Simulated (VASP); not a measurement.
OSZICAR of a VASP run on Pb₂₆S₂₈:

**OSZICAR**
```
...
RMM:   9    -0.238454603033E+03   -0.91454E-06   -0.25177E-05   211   0.877E-03
  44 F= -.23845460E+03 E0= -.23845460E+03  d E =-.584407E-02
       N       E                     dE             d eps       ncg     rms          rms(c)
DAV:   1    -0.238447162053E+03    0.74401E-02   -0.13057E+00   328   0.198E+00    0.904E-01
RMM:   2    -0.238454837430E+03   -0.76754E-02   -0.89460E-02   328   0.637E-01    0.191E-01
RMM:   3    -0.238457061671E+03   -0.22242E-02   -0.22000E-02   376   0.296E-01    0.264E-01
RMM:   4    -0.238457083949E+03   -0.22278E-04   -0.28741E-03   385   0.102E-01    0.199E-01
RMM:   5    -0.238456830013E+03    0.25394E-03   -0.13949E-03   330   0.595E-02    0.612E-02
RMM:   6    -0.238456928731E+03   -0.98718E-04   -0.70918E-04   332   0.441E-02    0.538E-02
RMM:   7    -0.238456845229E+03    0.83502E-04   -0.21704E-04   326   0.243E-02    0.173E-02
RMM:   8    -0.238456849098E+03   -0.38694E-05   -0.70029E-05   280   0.130E-02
  45 F= -.23845685E+03 E0= -.23845685E+03  d E =-.809014E-02
       N       E                     dE             d eps       ncg     rms          rms(c)
DAV:   1    -0.238454046438E+03    0.27988E-02   -0.86896E-01   328   0.154E+00    0.698E-01
RMM:   2    -0.238459077844E+03   -0.50314E-02   -0.59329E-02   328   0.488E-01    0.146E-01
RMM:   3    -0.238460730575E+03   -0.16527E-02   -0.16022E-02   386   0.231E-01    0.211E-01
RMM:   4    -0.238460837610E+03   -0.10704E-03   -0.17109E-03   403   0.736E-02    0.211E-01
RMM:   5    -0.238460878063E+03   -0.40452E-04   -0.28539E-04   341   0.250E-02    0.229E-01
RMM:   6    -0.238460606525E+03    0.27154E-03   -0.40420E-04   329   0.268E-02    0.189E-01
RMM:   7    -0.238460564383E+03    0.42142E-04   -0.12453E-03   403   0.443E-02    0.159E-01
RMM:   8    -0.238460561497E+03    0.28859E-05   -0.46604E-05   253   0.146E-02
  46 F= -.23846056E+03 E0= -.23846056E+03  d E =-.371240E-02
       N       E                     dE             d eps       ncg     rms          rms(c)
DAV:   1    -0.238455250670E+03    0.53137E-02   -0.73083E-01   352   0.141E+00    0.570E-01
RMM:   2    -0.238459054433E+03   -0.38038E-02   -0.52421E-02   328   0.453E-01    0.153E-01
RMM:   3    -0.238460791044E+03   -0.17366E-02   -0.16653E-02   403   0.224E-01    0.229E-01
RMM:   4    -0.238460757166E+03    0.33878E-04   -0.10813E-03   372   0.609E-02    0.193E-01
RMM:   5    -0.238460688826E+03    0.68340E-04   -0.23386E-04   336   0.261E-02    0.184E-01
RMM:   6    -0.238460642209E+03    0.46616E-04   -0.16362E-03   387   0.492E-02    0.167E-01
RMM:   7    -0.238460643679E+03   -0.14699E-05   -0.89566E-05   297   0.196E-02
  47 F= -.23846064E+03 E0= -.23846064E+03  d E =-.379458E-02
       N       E                     dE             d eps       ncg     rms          rms(c)
DAV:   1    -0.238460003883E+03    0.63833E-03   -0.13999E-01   368   0.618E-01    0.338E-01
RMM:   2    -0.238460804635E+03   -0.80075E-03   -0.87514E-03   328   0.191E-01    0.963E-02
RMM:   3    -0.238460953094E+03   -0.14846E-03   -0.17581E-03   353   0.855E-02    0.109E-01
RMM:   4    -0.238461007150E+03   -0.54056E-04   -0.47636E-04   404   0.366E-02    0.115E-01
RMM:   5    -0.238461089349E+03   -0.82199E-04   -0.14949E-04   316   0.176E-02    0.124E-01
RMM:   6    -0.238461215343E+03   -0.12599E-03   -0.15958E-04   315   0.173E-02    0.138E-01
RMM:   7    -0.238461163659E+03    0.51684E-04   -0.25325E-05   208   0.982E-03    0.162E-01
RMM:   8    -0.238461059086E+03    0.10457E-03   -0.77544E-05   265   0.110E-02    0.122E-01
RMM:   9    -0.238461069491E+03   -0.10405E-04   -0.38085E-06   180   0.451E-03    0.127E-01
RMM:  10    -0.238461067938E+03    0.15533E-05   -0.94952E-07   119   0.205E-03
  48 F= -.23846107E+03 E0= -.23846107E+03  d E =-.421884E-02
       N       E                     dE             d eps       ncg     rms          rms(c)
DAV:   1    -0.238460138078E+03    0.93141E-03   -0.39623E-01   344   0.104E+00    0.580E-01
RMM:   2    -0.238462264420E+03   -0.21263E-02   -0.29880E-02   329   0.341E-01    0.124E-01
RMM:   3    -0.238463157506E+03   -0.89309E-03   -0.88201E-03   395   0.166E-01    0.135E-01
RMM:   4    -0.238463079995E+03    0.77511E-04   -0.61097E-04   347   0.485E-02    0.917E-02
RMM:   5    -0.238463036871E+03    0.43124E-04   -0.22432E-04   327   0.263E-02    0.547E-02
RMM:   6    -0.238463039238E+03   -0.23670E-05   -0.14618E-04   290   0.193E-02    0.139E-02
RMM:   7    -0.238463039409E+03   -0.17103E-06   -0.17380E-05   207   0.913E-03
  49 F= -.23846304E+03 E0= -.23846304E+03  d E =-.197147E-02
       N       E                     dE             d eps       ncg     rms          rms(c)
DAV:   1    -0.238459596087E+03    0.34432E-02   -0.55805E-01   328   0.124E+00    0.616E-01
RMM:   2    -0.238462919473E+03   -0.33234E-02   -0.38823E-02   328   0.397E-01    0.133E-01
RMM:   3    -0.238463913783E+03   -0.99431E-03   -0.97844E-03   383   0.186E-01    0.170E-01
RMM:   4    -0.238463828500E+03    0.85283E-04   -0.92708E-04   352   0.602E-02    0.107E-01
RMM:   5    -0.238463784694E+03    0.43805E-04   -0.46185E-04   331   0.354E-02    0.334E-02
RMM:   6    -0.238463793843E+03   -0.91485E-05   -0.10065E-04   296   0.198E-02    0.186E-02
RMM:   7    -0.238463788723E+03    0.51200E-05   -0.30080E-05   217   0.871E-03
  50 F= -.23846379E+03 E0= -.23846379E+03  d E =-.272078E-02
       N       E                     dE             d eps       ncg     rms          rms(c)
DAV:   1    -0.238461271333E+03    0.25225E-02   -0.57170E-01   344   0.125E+00    0.621E-01
RMM:   2    -0.238464689965E+03   -0.34186E-02   -0.38857E-02   328   0.395E-01    0.143E-01
RMM:   3    -0.238465619384E+03   -0.92942E-03   -0.92534E-03   376   0.183E-01    0.182E-01
RMM:   4    -0.238465563760E+03    0.55624E-04   -0.91235E-04   368   0.612E-02    0.117E-01
RMM:   5    -0.238465569539E+03   -0.57787E-05   -0.10914E-03   333   0.476E-02    0.577E-02
RMM:   6    -0.238465522845E+03    0.46694E-04   -0.10549E-04   276   0.230E-02    0.310E-02
RMM:   7    -0.238465510954E+03    0.11891E-04   -0.14032E-04   280   0.147E-02    0.100E-02
RMM:   8    -0.238465511014E+03   -0.60512E-07   -0.24517E-05   209   0.765E-03
  51 F= -.23846551E+03 E0= -.23846551E+03  d E =-.172229E-02
       N       E                     dE             d eps       ncg     rms          rms(c)
DAV:   1    -0.238465293042E+03    0.21791E-03   -0.45097E-02   368   0.350E-01    0.176E-01
RMM:   2    -0.238465567541E+03   -0.27450E-03   -0.31003E-03   328   0.112E-01    0.404E-02
RMM:   3    -0.238465636480E+03   -0.68940E-04   -0.69104E-04   375   0.515E-02    0.450E-02
RMM:   4    -0.238465633658E+03    0.28221E-05   -0.89047E-05   264   0.184E-02
  52 F= -.23846563E+03 E0= -.23846563E+03  d E =-.184494E-02
       N       E                     dE             d eps       ncg     rms          rms(c)
DAV:   1    -0.238465320482E+03    0.31600E-03   -0.16586E-01   336   0.671E-01    0.317E-01
RMM:   2    -0.238466268196E+03   -0.94771E-03   -0.11320E-02   328   0.213E-01    0.687E-02
RMM:   3    -0.238466575936E+03   -0.30774E-03   -0.30344E-03   389   0.101E-01    0.933E-02
RMM:   4    -0.238466595983E+03   -0.20047E-04   -0.32497E-04   379   0.321E-02    0.933E-02
RMM:   5    -0.238466603635E+03   -0.76518E-05   -0.48484E-05   233   0.116E-02
  53 F= -.23846660E+03 E0= -.23846660E+03  d E =-.969977E-03
       N       E                     dE             d eps       ncg     rms          rms(c)
DAV:   1    -0.238466576519E+03    0.19464E-04   -0.50143E-03   368   0.116E-01    0.799E-02
RMM:   2    -0.238466597120E+03   -0.20601E-04   -0.24238E-04   328   0.334E-02    0.502E-02
RMM:   3    -0.238466599484E+03   -0.23640E-05   -0.49916E-05   230   0.145E-02    0.274E-02
RMM:   4    -0.238466600470E+03   -0.98591E-06   -0.12087E-05   198   0.646E-03
  54 F= -.23846660E+03 E0= -.23846660E+03  d E =-.966811E-03
       N       E                     dE             d eps       ncg     rms          rms(c)
DAV:   1    -0.238466432991E+03    0.16649E-03   -0.24334E-02   352   0.257E-01    0.122E-01
RMM:   2    -0.238466576750E+03   -0.14376E-03   -0.16929E-03   328   0.820E-02    0.266E-02
RMM:   3    -0.238466623553E+03   -0.46803E-04   -0.45540E-04   384   0.389E-02    0.380E-02
RMM:   4    -0.238466627643E+03   -0.40900E-05   -0.47891E-05   234   0.129E-02
  55 F= -.23846663E+03 E0= -.23846663E+03  d E =-.993984E-03
       N       E                     dE             d eps       ncg     rms          rms(c)
DAV:   1    -0.238466591686E+03    0.31867E-04   -0.61303E-03   352   0.130E-01    0.831E-02
RMM:   2    -0.238466609709E+03   -0.18023E-04   -0.52404E-04   328   0.434E-02    0.256E-02
RMM:   3    -0.238466627547E+03   -0.17838E-04   -0.19153E-04   334   0.235E-02    0.103E-02
RMM:   4    -0.238466626159E+03    0.13885E-05   -0.13640E-05   198   0.754E-03
  56 F= -.23846663E+03 E0= -.23846663E+03  d E =-.992500E-03
       N       E                     dE             d eps       ncg     rms          rms(c)
DAV:   1    -0.238466327767E+03    0.29978E-03   -0.11408E-01   328   0.576E-01    0.288E-01
RMM:   2    -0.238467025349E+03   -0.69758E-03   -0.81514E-03   328   0.186E-01    0.664E-02
RMM:   3    -0.238467233340E+03   -0.20799E-03   -0.20637E-03   385   0.867E-02    0.903E-02
RMM:   4    -0.238467220532E+03    0.12808E-04   -0.18210E-04   351   0.271E-02    0.601E-02
RMM:   5    -0.238467219041E+03    0.14913E-05   -0.24117E-04   325   0.228E-02    0.209E-02
RMM:   6    -0.238467213864E+03    0.51772E-05   -0.23757E-05   217   0.114E-02
  57 F= -.23846721E+03 E0= -.23846721E+03  d E =-.587705E-03
```

**Question.** Which electronic solver shows in the log?

**Answer.** Each ionic step that starts in this part of the log opens with one blocked Davidson step (DAV) and goes on with RMM-DIIS (RMM). The INCAR had ALGO = Fast.

**Question.** Can the final energy be trusted as converged?

**Answer.** The run converged. It stopped with EDIFF = 1E-5, NELM = 100, NSW = 60 and EDIFFG = -0.03 after 57 ionic steps (PBE GGA, plane waves, VASP's PBE PAW potentials (set 64)). The supercell is sampled at Γ alone, which is coarse: total energies, pressure and levels can be off, energies of defects by several tenths of an eV.

The cell is a supercell with a defect, built from a database entry that may be metastable or hypothetical: S_Pb. The run is not spin-polarised, so no state with unpaired spins was tried.
